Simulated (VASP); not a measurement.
Output of a VASP run:

File OSZICAR:
```
       N       E                     dE             d eps       ncg     rms          rms(c)
DAV:   1     0.327855860483E+03    0.32786E+03   -0.17362E+04  1948   0.232E+03
DAV:   2     0.810924520330E+01   -0.31975E+03   -0.31140E+03  1826   0.415E+02
DAV:   3    -0.208999905351E+02   -0.29009E+02   -0.27695E+02  2172   0.167E+02
DAV:   4    -0.217531701036E+02   -0.85318E+00   -0.84712E+00  2532   0.328E+01
DAV:   5    -0.217656293136E+02   -0.12459E-01   -0.12400E-01  2714   0.306E+00    0.175E+01
DAV:   6    -0.198829293424E+02    0.18827E+01   -0.28137E+01  2062   0.123E+02    0.746E+00
DAV:   7    -0.187982567555E+02    0.10847E+01   -0.73841E+00  2218   0.899E+01    0.565E+00
DAV:   8    -0.187645144940E+02    0.33742E-01   -0.46208E-01  2690   0.969E+00    0.354E+00
DAV:   9    -0.187596239914E+02    0.48905E-02   -0.30085E-01  2820   0.135E+01    0.202E+00
DAV:  10    -0.187320528648E+02    0.27571E-01   -0.13731E-01  2974   0.995E+00    0.190E-01
DAV:  11    -0.187328609617E+02   -0.80810E-03   -0.11156E-02  2612   0.118E+00    0.209E-01
DAV:  12    -0.187327080976E+02    0.15286E-03   -0.40459E-04  2816   0.283E-01    0.460E-02
DAV:  13    -0.187326976979E+02    0.10400E-04   -0.12066E-04  2698   0.122E-01    0.988E-03
DAV:  14    -0.187326980466E+02   -0.34874E-06   -0.54894E-06  1570   0.297E-02
   1 F= -.18732698E+02 E0= -.18731596E+02  d E =-.187327E+02
       N       E                     dE             d eps       ncg     rms          rms(c)
DAV:   1    -0.188210838291E+02   -0.88386E-01   -0.14653E+00  2018   0.234E+01    0.233E+00
DAV:   2    -0.187598387550E+02    0.61245E-01   -0.69098E-01  1946   0.206E+01    0.955E-01
DAV:   3    -0.187354689931E+02    0.24370E-01   -0.15451E-01  2030   0.115E+01    0.522E-01
DAV:   4    -0.187335464231E+02    0.19226E-02   -0.63845E-03  2758   0.158E+00    0.363E-01
DAV:   5    -0.187326584537E+02    0.88797E-03   -0.31820E-03  2894   0.141E+00    0.128E-01
DAV:   6    -0.187324947953E+02    0.16366E-03   -0.58194E-04  2796   0.424E-01    0.505E-02
DAV:   7    -0.187324825357E+02    0.12260E-04   -0.16192E-04  2808   0.203E-01    0.120E-02
DAV:   8    -0.187324820473E+02    0.48835E-06   -0.16665E-05  2262   0.482E-02    0.309E-03
DAV:   9    -0.187324820427E+02    0.46839E-08   -0.36654E-07   966   0.110E-02
   2 F= -.18732482E+02 E0= -.18731501E+02  d E =0.216004E-03
       N       E                     dE             d eps       ncg     rms          rms(c)
DAV:   1    -0.187595979620E+02   -0.27116E-01   -0.41647E-01  2006   0.123E+01    0.130E+00
DAV:   2    -0.187427310947E+02    0.16867E-01   -0.21923E-01  1968   0.115E+01    0.570E-01
DAV:   3    -0.187341118098E+02    0.86193E-02   -0.50803E-02  2004   0.677E+00    0.266E-01
DAV:   4    -0.187336882281E+02    0.42358E-03   -0.20856E-03  2748   0.764E-01    0.200E-01
DAV:   5    -0.187334354137E+02    0.25281E-03   -0.99177E-04  2858   0.787E-01    0.685E-02
DAV:   6    -0.187333815871E+02    0.53827E-04   -0.17025E-04  2774   0.241E-01    0.313E-02
DAV:   7    -0.187333763402E+02    0.52469E-05   -0.55647E-05  2802   0.118E-01    0.673E-03
DAV:   8    -0.187333761957E+02    0.14452E-06   -0.54473E-06  1770   0.275E-02
   3 F= -.18733376E+02 E0= -.18732330E+02  d E =-.678149E-03
```

**OUTCAR**
```
------------------------ aborting loop because EDIFF is reached ----------------------------------------
  FORCE on cell =-STRESS in cart. coord.  units (eV):
  Direction    XX          YY          ZZ          XY          YZ          ZX
  --------------------------------------------------------------------------------------
  Total       -0.0059074     -0.0059074     -0.0059074      0.0000000      0.0000000      0.0000000
  in kB       -0.1907245     -0.1907245     -0.1907245      0.0000000      0.0000000      0.0000000
  external PRESSURE =      -0.1907245 kB  Pullay stress =       0.0000000 kB
  volume of cell :       49.63
      direct lattice vectors                 reciprocal lattice vectors
     3.674806510  0.000000000  0.000000000     0.272123171  0.000000000  0.000000000
     0.000000000  3.674806510  0.000000000     0.000000000  0.272123171  0.000000000
    -0.000000000  0.000000000  3.674806510    -0.000000000  0.000000000  0.272123171
  FREE ENERGIE OF THE ION-ELECTRON SYSTEM (eV)
  ---------------------------------------------------
  free  energy   TOTEN  =       -18.7333761957 eV

  energy  without entropy=      -18.7302378973  energy(sigma->0) =      -18.73233010

 reached required accuracy - stopping structural energy minimisation
```
(Selected blocks of OUTCAR.)

File POSCAR:
```
Cu3Au
1
    3.6688764934     0.0000000000     0.0000000000
    0.0000000000     3.6688764934     0.0000000000
    0.0000000000    -0.0000000000     3.6688764934
Cu Au
3 1
Direct
  0.0000000000   0.5000000000   0.5000000000
  0.5000000000   0.0000000000   0.5000000000
  0.5000000000   0.5000000000   0.0000000000
  0.0000000000   0.0000000000   0.0000000000
```

Task: Write an INCAR and KPOINTS that could have produced this output.

Result: One answer among several that fit: the input of the run itself, LDA (Ceperley-Alder, Perdew-Zunger), plane waves, VASP's LDA PAW potentials (set 64).

File KPOINTS:
```
Automatic mesh
0
Gamma
8 8 8
0 0 0
```

### INCAR
```
# general
SYSTEM =Cu3Au
PREC   =Accurate
ENCUT  =400
LREAL  =.FALSE.
LASPH  =.TRUE.

# electronic loop
EDIFF  =1E-6
NELM   =100
ALGO   =Normal
LMAXMIX=6

# smearing
ISMEAR =1
SIGMA  =0.1

# ions
IBRION =2
NSW    =60
ISIF   =3
EDIFFG =-0.02

# output
LWAVE  =.FALSE.
LCHARG =.FALSE.
```

POTCAR, in this order: Cu Au (LDA.64 set). Program: vasp_std.

The compound is Cu3Au in the L1_2 structure. This run relaxes it. Symmetry was kept, so distortions that lower it aren't found. The start is the result of an earlier pass.
